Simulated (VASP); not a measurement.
# CaCdO4 (P1) in VASP: single point with r2SCAN

Aim: the single point of CaCdO4 with r2SCAN.

All numbers are computed with VASP 6.6.1; they aren't measurements. Logs are shortened: lines on timing, memory, paths and dates and some standing lists are left out, and cuts for length are marked.

## Step 1: Starting point

The typed cell holds 12 atoms: a = 5.295 Å, b = 6.168 Å, c = 5.330 Å, α = 89.88°, β = 91.56°, γ = 89.94°.

The cell was built by a generator and needn't be a form met in nature.

## Step 2: Single point, r2SCAN

Contents of POSCAR:

```
CaCdO4
1.0
    5.2949659000      0.0028663000     -0.0019312700
    0.0033398400      6.1676455200      0.0067408800
   -0.1434997900      0.0057556800      5.3284275100
Ca Cd O
2 2 8
Direct
    0.9773273458      0.2910756934      0.3035331116
   -0.0253935985      0.6991688852      0.8057214294
    0.4703226951      0.4143176822      0.7853636433
    0.4758642290      0.6747644622      0.2872678677
    0.2114809390      0.5216142144      0.5348482392
    0.7283980791      0.4953769977      0.0492368125
    0.7289387412      0.4979490909      0.5422870078
    0.2173341034      0.4732380255      1.0405347167
    0.0977225505      0.0379467291      0.6345198357
    0.8600910304     -0.0000815407      0.5622185517
    0.9952772473      0.9223430277      0.1795756409
    0.2301116376      0.9737387325      0.2534421434
```

Contents of INCAR.step1:

```
PREC = Accurate ; ENCUT = 520
ISMEAR = 0 ; SIGMA = 0.0454
LREAL = F ; LASPH = T
NELM = 100 ; NBANDS = 58
GGA = PE ; ALGO = Normal
EDIFF = 1E-4 ; LWAVE = T
LCHARG = F
```

Contents of INCAR.step2:

```
PREC = Accurate ; ENCUT = 520
EDIFF = 1E-6 ; ISMEAR = 0
SIGMA = 0.0454 ; LREAL = F
LASPH = T ; NELM = 100
ALGO = Normal ; ISIF = 2
LWAVE = F ; LCHARG = F
METAGGA = R2SCAN ; LMIXTAU = T
NBANDS = 58 ; ISTART = 1
```

Contents of KPOINTS:

```
Automatic mesh
0
Gamma
  4 3 4
  0.5 0 0
```

Potentials or basis: VASP PAW PBE potentials, release 64 (Ca_sv, Cd, O).

Command:

```
$ cat potpaw_PBE.64/Ca_sv/POTCAR potpaw_PBE.64/Cd/POTCAR potpaw_PBE.64/O/POTCAR > POTCAR
$ cp INCAR.step1 INCAR
$ mpirun -np 1 vasp_std > vasp.out
$ cp INCAR.step2 INCAR
$ mpirun -np 1 vasp_std > vasp.out
```

OUTCAR:

```text
PREC = Accurate
   ENCUT = 520
   EDIFF = 1E-6
   ISMEAR = 0
   LREAL = F
   LASPH = T
   NELM = 100
   ISIF = 2
   METAGGA = R2SCAN
   ISTART = 1

 ion  position               nearest neighbor table
   1  0.977  0.291  0.304-   8 2.22   5 2.24   6 2.25   7 2.25  10 2.36  11 2.37  12 2.39   9 2.43

   2  0.975  0.699  0.806-   5 2.23   6 2.25   8 2.25   7 2.26  10 2.33   9 2.38  11 2.42   3 3.16
                             3 3.20
   3  0.470  0.414  0.785-   8 1.97   7 1.98   5 2.00   6 2.00   4 3.10   4 3.12   2 3.16   2 3.20

   4  0.476  0.675  0.287-   5 2.17   6 2.17   7 2.17   8 2.25  12 2.26   3 3.10   3 3.12
   5  0.211  0.522  0.535-   3 2.00   4 2.17   2 2.23   1 2.24
   6  0.728  0.495  0.049-   3 2.00   4 2.17   2 2.25   1 2.25
   7  0.729  0.498  0.542-   3 1.98   4 2.17   1 2.25   2 2.26
   8  0.217  0.473  0.041-   3 1.97   1 2.22   2 2.25   4 2.25
   9  0.098  0.038  0.635-  10 1.33   2 2.38   1 2.43
  10  0.860  1.000  0.562-   9 1.33   2 2.33   1 2.36
  11  0.995  0.922  0.180-  12 1.33   1 2.37   2 2.42
  12  0.230  0.974  0.253-  11 1.33   4 2.26   1 2.39

  LATTYP: Found a triclinic cell.
 ALAT       =     7.4100768968
 B/A-ratio  =     0.7145630338
 C/A-ratio  =     0.8323328076
 COS(alpha) =     0.0010824355
 COS(beta)  =     0.0023256289
 COS(gamma) =     0.6949356912

  Lattice vectors:

 A1 = (   5.1514661100,   0.0086219800,   5.3264962400)
 A2 = (   5.2949659000,   0.0028663000,  -0.0019312700)
 A3 = (   0.0033398400,   6.1676455200,   0.0067408800)

Analysis of symmetry for initial positions (statically):
=====================================================================
 Subroutine PRICEL returns:
 Original cell was already a primitive cell.

 Routine SETGRP: Setting up the symmetry group for a
 triclinic supercell.

 Subroutine GETGRP returns: Found  1 space group operations
 (whereof  1 operations were pure point group operations)
 out of a pool of  2 trial point group operations.

The static configuration has the point symmetry C_1 .

Analysis of symmetry for dynamics (positions and initial velocities):
=====================================================================
 Subroutine PRICEL returns:
 Original cell was already a primitive cell.

 Routine SETGRP: Setting up the symmetry group for a
 triclinic supercell.

 Subroutine GETGRP returns: Found  1 space group operations
 (whereof  1 operations were pure point group operations)
 out of a pool of  2 trial point group operations.

The dynamic configuration has the point symmetry C_1 .

 Subroutine INISYM returns: Found  1 space group operations
 (whereof  1 operations are pure point group operations),
 and found     1 'primitive' translations

----------------------------------------------------------------------------------------

                                     Primitive cell

  volume of cell :     174.0110

  direct lattice vectors                    reciprocal lattice vectors
     5.294965900  0.002866300 -0.001931270     0.188860542 -0.000107829  0.005086317
     0.003339840  6.167645520  0.006740880    -0.000087833  0.162136667 -0.000177503
    -0.143499790  0.005755680  5.328427510     0.000068563 -0.000205155  0.187674697

  length of vectors
     5.294967028  6.167650108  5.330362562     0.188929052  0.162136788  0.187674822

  position of ions in fractional coordinates (direct lattice)
     0.977327346  0.291075693  0.303533112
     0.974606401  0.699168885  0.805721429
     0.470322695  0.414317682  0.785363643
     0.475864229  0.674764462  0.287267868
     0.211480939  0.521614214  0.534848239
     0.728398079  0.495376998  0.049236812
     0.728938741  0.497949091  0.542287008
     0.217334103  0.473238026  0.040534717
     0.097722551  0.037946729  0.634519836
     0.860091030  0.999918459  0.562218552
     0.995277247  0.922343028  0.179575641
     0.230111638  0.973738733  0.253442143

  ion indices of the primitive-cell ions
   primitive index   ion index
                 1           1
                 2           2
                 3           3
                 4           4
                 5           5
                 6           6
                 7           7
                 8           8
                 9           9
                10          10
                11          11
                12          12

----------------------------------------------------------------------------------------

 KPOINTS: Automatic mesh

Automatic generation of k-mesh.
 Grid dimensions read from file:
 generate k-points for:    4    3    4

 Generating k-lattice:

  Cartesian coordinates                     Fractional coordinates (reciprocal lattice)
     0.047215136 -0.000026957  0.001271579     0.250000000 -0.000000000  0.000000000
    -0.000029278  0.054045556 -0.000059168    -0.000000000  0.333333333  0.000000000
     0.000017141 -0.000051289  0.046918674     0.000000000  0.000000000  0.250000000

  Length of vectors
     0.047232263  0.054045596  0.046918705

  Shift w.r.t. Gamma in fractional coordinates (k-lattice)
     0.500000000  0.000000000  0.000000000

 Subroutine IBZKPT returns following result:
 ===========================================

 Found     24 irreducible k-points:

 Following reciprocal coordinates:
            Coordinates               Weight
  0.125000 -0.000000  0.000000      2.000000
  0.375000  0.000000  0.000000      2.000000
  0.125000  0.333333  0.000000      2.000000
  0.375000  0.333333  0.000000      2.000000
 -0.375000  0.333333 -0.000000      2.000000
 -0.125000  0.333333 -0.000000      2.000000
[... 16 lines left out ...]
 -0.375000  0.333333  0.500000      2.000000
 -0.125000  0.333333  0.500000      2.000000
   k-points           NKPTS =     24   k-points in BZ     NKDIM =     24   number of bands    NBANDS=     58
   number of dos      NEDOS =    301   number of ions     NIONS =     12
   total plane-waves  NPLWV =  76800
   dimension x,y,z NGX =    40 NGY =   48 NGZ =   40
   dimension x,y,z NGXF=    80 NGYF=   96 NGZF=   80
   ions per type =               2   2   8
   NGX,Y,Z   is equivalent  to a cutoff of  12.56, 12.94, 12.48 a.u.
   NGXF,Y,Z  is equivalent  to a cutoff of  25.12, 25.88, 24.95 a.u.
 SYSTEM =  unknown system
   PREC   = accura    normal or accurate (medium, high low for compatibility)
   ISTART =      1    job   : 0-new  1-cont  2-samecut
   ICHARG =      0    charge: 1-file 2-atom 10-const
   ISPIN  =      1    spin polarized calculation?
   LNONCOLLINEAR =      F non collinear calculations
   LSORBIT =      F    spin-orbit coupling
   LASPH  =      T    aspherical Exc in radial PAW
   ENCUT  =  520.0 eV  38.22 Ry    6.18 a.u.   9.85 11.47  9.91*2*pi/ulx,y,z
   NELM   =    100;   NELMIN=  2; NELMDL=  0     # of ELM steps
   EDIFF  = 0.1E-05   stopping-criterion for ELM
   LREAL  =      F    real-space projection
   EDIFFG = 0.1E-04   stopping-criterion for IOM
   NSW    =      0    number of steps for IOM
   IBRION =     -1    ionic relax: 0-MD 1-quasi-New 2-CG
   NFREE  =      0    steps in history (QN), initial steepest desc. (CG)
   ISIF   =      2    stress and relaxation
   ISYM   =      2    0-nonsym 1-usesym 2-fastsym
   POTIM  = 0.5000    time-step for ionic-motion
   TEBEG  =    0.0;   TEEND  =   0.0 temperature during run
   PSTRESS=    0.0 pullay stress
   NELECT =      92.0000    total number of electrons
   NUPDOWN=      -1.0000    fix difference up-down
   EMIN   =  10.00;   EMAX   =-10.00  energy-range for DOS
   EFERMI =   0.00;   METHOD = LEGACY
   ISMEAR =     0;   SIGMA  =   0.05  broadening in eV -4-tet -1-fermi 0-gaus
   EFERMI_NEDOS =   21; number of points for ismear=-14 and -15
   IALGO  =     38    algorithm
   IMIX   =      4    mixing-type and parameters
     AMIX     =   0.40;   BMIX     =  1.00
     AMIX_MAG =   1.60;   BMIX_MAG =  1.00
  volume/ion in A,a.u.               =      14.50        97.86
  Fermi-wavevector in a.u.,A,eV,Ry     =   1.323768  2.501559 23.842327  1.752362
  Thomas-Fermi vector in A             =   2.453352
   LORBIT       =      0    0 simple, 1 ext, 2 COOP (PROOUT), +10 PAW based schemes
   METAGGA = R2SCAN    functional components
   LHFCALC =     F    Hartree Fock is set to
   AEXX    =    0.0000 exact exchange contribution
   IVDW    =     0    specifies the selected vdW correction
   LEPSILON=     F    determine dielectric tensor
   LRPA    =     F    only Hartree local field effects (RPA)
 non-spin polarized calculation
 Gauss-broadening in eV      SIGMA  =   0.05
  energy-cutoff  :      520.00
  volume of cell :      174.01
 maximum number of plane-waves:      4712
   NGX = 19   NGY = 23   NGZ = 19

 number of electron      91.9999996 magnetization

 Free energy of the ion-electron system (eV)
  ---------------------------------------------------
  ext. energy  EPLUGINS =         0.00000000
  ---------------------------------------------------
  free energy    TOTEN  =      -115.15560710 eV

  energy without entropy =     -115.15490684  energy(sigma->0) =     -115.15525697

 E-fermi :   0.8245     XC(G=0): -10.1088

 val. band max:        0.7729439698   @ k =   0.1250  -0.3333   0.2500
 cond. band min:       0.8787066317   @ k =   0.1250  -0.0000   0.0000
 fundamental gap:      0.1057626619
 Fermi energy:         0.8245441419

 k-point     1 :       0.1250   -0.0000    0.0000
  band No.  band energies     occupation
      1     -38.3012      2.00000
      2     -38.1240      2.00000
      3     -24.7288      2.00000
      4     -23.9021      2.00000
      5     -19.2594      2.00000
      6     -19.1488      2.00000
[... 1453 lines left out ...]
     57       9.3366      0.00000
     58       9.5433      0.00000

------------------------ aborting loop because EDIFF is reached ----------------------------------------

  FORCE on cell =-STRESS in cart. coord.  units (eV):
  Direction    XX          YY          ZZ          XY          YZ          ZX
  --------------------------------------------------------------------------------------
  -------------------------------------------------------------------------------------
  Total       14.9123913      7.0228903     15.5395698      0.1119561     -1.5007379     -0.3779384
  in kB      137.3033561     64.6620914    143.0779970      1.0308175    -13.8177944     -3.4798047
  external PRESSURE =     115.0144815 kB  Pullay stress =       0.0000000 kB

 VOLUME and BASIS-vectors are now :
 -----------------------------------------------------------------------------
  energy-cutoff  :      520.00
  volume of cell :      174.01
      direct lattice vectors                 reciprocal lattice vectors
     5.294965900  0.002866300 -0.001931270     0.188860542 -0.000107829  0.005086317
     0.003339840  6.167645520  0.006740880    -0.000087833  0.162136667 -0.000177503
    -0.143499790  0.005755680  5.328427510     0.000068563 -0.000205155  0.187674697

 POSITION                                       TOTAL-FORCE (eV/Angst)
 -----------------------------------------------------------------------------------
      5.13233      1.79980      1.61743        -0.019937     -0.044758     -0.020472
      5.04722      4.31966      4.29606        -0.002836      0.082787      0.040962
      2.37903      2.56123      4.18664        -0.005070     -0.399326     -0.035767
      2.48072      4.16473      1.53432         0.015873      0.197563     -0.037897
      1.04478      3.22082      2.85301        -0.202109      0.053172     -0.122019
      3.85143      3.05768      0.26429         0.191330      0.027385      0.138617
      3.78355      3.07638      2.89149         0.241905      0.041191     -0.141541
      1.14654      2.91962      0.21876        -0.214821      0.023509      0.179450
      0.42651      0.23797      3.38106         0.586949      0.123210      0.196529
      4.47681      6.17284      3.00082        -0.597074     -0.099130     -0.181965
      5.24727      5.69257      0.96115        -0.527217     -0.153107     -0.172652
      1.18532      6.00779      1.35657         0.533008      0.147505      0.156754
 -----------------------------------------------------------------------------------
    total drift:                                0.001735     -0.000060      0.000885

  FREE ENERGIE OF THE ION-ELECTRON SYSTEM (eV)
  ---------------------------------------------------
  free  energy   TOTEN  =      -115.1556071008 eV

  energy  without entropy=     -115.1549068428  energy(sigma->0) =     -115.15525697
```

Wall time 8.7 min (1 thread of Intel Xeon 6975P-C (Granite Rapids), shared host); peak memory 0.41 GiB.

What came out:

| Property | Result |
| --- | --- |
| Free energy | -115.1556 eV |
| Pressure | 11.5 GPa |
| Largest force | 0.632 eV/Å |
| Band gap on the k mesh | none (metal or under the smearing width) |

Forces on the atoms (eV/Å):
```
Ca  -0.020 -0.045 -0.020
Ca  -0.003  0.083  0.041
Cd  -0.005 -0.399 -0.036
Cd   0.016  0.198 -0.038
O   -0.202  0.053 -0.122
O    0.191  0.027  0.139
O    0.242  0.041 -0.142
O   -0.215  0.024  0.179
O    0.587  0.123  0.197
O   -0.597 -0.099 -0.182
O   -0.527 -0.153 -0.173
O    0.533  0.148  0.157
```

Stress tensor (GPa, compression positive):
```
13.73  0.10 -0.35
 0.10  6.47 -1.38
-0.35 -1.38 14.31
```

Caveat: the PAW data sets were made with another functional, which shifts forces and pressure a little.
